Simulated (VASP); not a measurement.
OSZICAR of a static VASP run on a slab of Ge on Ti (28 Ti and 24 Ge atoms):

### OSZICAR
```
       N       E                     dE             d eps       ncg     rms          rms(c)
DAV:   1    -0.313201858487E+03   -0.31320E+03   -0.19235E+00  1984   0.243E+00    0.448E+00
DAV:   2    -0.770110274060E+03   -0.45691E+03   -0.39057E+03  1938   0.971E+01    0.575E+01
DAV:   3    -0.282622752125E+03    0.48749E+03   -0.22072E+03  1459   0.629E+01    0.307E+01
DAV:   4    -0.309279214826E+03   -0.26656E+02   -0.34976E+02  1528   0.321E+01    0.121E+01
DAV:   5    -0.311781202793E+03   -0.25020E+01   -0.68471E+01  1568   0.129E+01    0.311E+00
DAV:   6    -0.312664677765E+03   -0.88347E+00   -0.10639E+01  1616   0.495E+00    0.246E+00
DAV:   7    -0.312629486526E+03    0.35191E-01   -0.26125E+00  1504   0.333E+00    0.236E+00
DAV:   8    -0.312586003605E+03    0.43483E-01   -0.41182E-01  1536   0.130E+00    0.157E+00
DAV:   9    -0.312579775775E+03    0.62278E-02   -0.24918E-02  1648   0.330E-01    0.146E+00
DAV:  10    -0.312586936255E+03   -0.71605E-02   -0.24451E-03  1624   0.105E-01    0.153E+00
DAV:  11    -0.312566932242E+03    0.20004E-01   -0.11637E-02  1616   0.247E-01    0.126E+00
DAV:  12    -0.312535527083E+03    0.31405E-01   -0.61956E-02  1704   0.498E-01    0.642E-01
DAV:  13    -0.312530580004E+03    0.49471E-02   -0.25213E-02  1528   0.322E-01    0.349E-01
DAV:  14    -0.312529912525E+03    0.66748E-03   -0.30311E-03  1488   0.128E-01    0.290E-01
DAV:  15    -0.312529885967E+03    0.26558E-04   -0.31423E-04  1568   0.442E-02    0.290E-01
DAV:  16    -0.312529844061E+03    0.41905E-04   -0.15126E-04  1496   0.289E-02    0.287E-01
DAV:  17    -0.312529336671E+03    0.50739E-03   -0.73692E-04  1528   0.624E-02    0.239E-01
DAV:  18    -0.312528380339E+03    0.95633E-03   -0.30773E-03  1504   0.117E-01    0.117E-01
DAV:  19    -0.312528528185E+03   -0.14785E-03   -0.73995E-04  1592   0.547E-02    0.133E-01
DAV:  20    -0.312528607568E+03   -0.79383E-04   -0.16656E-04  1512   0.295E-02    0.139E-01
DAV:  21    -0.312528550112E+03    0.57455E-04   -0.91961E-05  1504   0.205E-02    0.135E-01
DAV:  22    -0.312528446462E+03    0.10365E-03   -0.55139E-04  1464   0.482E-02    0.108E-01
DAV:  23    -0.312528403642E+03    0.42820E-04   -0.40992E-04  1528   0.422E-02    0.729E-02
DAV:  24    -0.312528431343E+03   -0.27701E-04   -0.11843E-04  1584   0.213E-02    0.632E-02
DAV:  25    -0.312528404208E+03    0.27135E-04   -0.71428E-05  1480   0.170E-02    0.522E-02
DAV:  26    -0.312528372765E+03    0.31443E-04   -0.86494E-05  1520   0.187E-02    0.421E-02
DAV:  27    -0.312528360611E+03    0.12153E-04   -0.79789E-05  1512   0.184E-02    0.352E-02
DAV:  28    -0.312528348779E+03    0.11833E-04   -0.34576E-05  1584   0.115E-02    0.249E-02
DAV:  29    -0.312528348792E+03   -0.13834E-07   -0.17132E-05  1200   0.673E-03    0.160E-02
DAV:  30    -0.312528385510E+03   -0.36718E-04   -0.77223E-05  1528   0.159E-02    0.250E-02
DAV:  31    -0.312528397183E+03   -0.11673E-04   -0.17534E-05  1344   0.895E-03    0.139E-02
DAV:  32    -0.312528403836E+03   -0.66522E-05   -0.35415E-06  1016   0.415E-03    0.984E-03
DAV:  33    -0.312528416406E+03   -0.12571E-04   -0.51066E-06  1112   0.369E-03    0.486E-03
DAV:  34    -0.312528428867E+03   -0.12461E-04   -0.28591E-06   944   0.327E-03    0.157E-03
DAV:  35    -0.312528433053E+03   -0.41856E-05   -0.71717E-07   664   0.185E-03    0.176E-03
DAV:  36    -0.312528437744E+03   -0.46909E-05   -0.41411E-07   656   0.141E-03    0.185E-03
DAV:  37    -0.312528440661E+03   -0.29171E-05   -0.22044E-07   664   0.115E-03    0.109E-03
DAV:  38    -0.312528443218E+03   -0.25570E-05   -0.18280E-07   656   0.777E-04    0.118E-03
DAV:  39    -0.312528444209E+03   -0.99170E-06   -0.13334E-07   664   0.867E-04
   1 F= -.31252844E+03 E0= -.31252612E+03  d E =-.698424E-02
```

Task: Which electronic solver shows in the log?

Result: It is blocked Davidson (ALGO = Normal, or the opening steps of other solvers). The INCAR had ALGO = Normal.

Task: Can the final energy be trusted as converged?

Result: The run converged. It stopped with EDIFF = 1E-6, NELM = 100 (PBE GGA, plane waves, VASP's PBE PAW potentials (set 64)). This is a static run, so only the electrons were converged. The geometry is not fully relaxed: the largest force is 0.56 eV/Å.

The cell is a stack of two materials on one in-plane lattice.
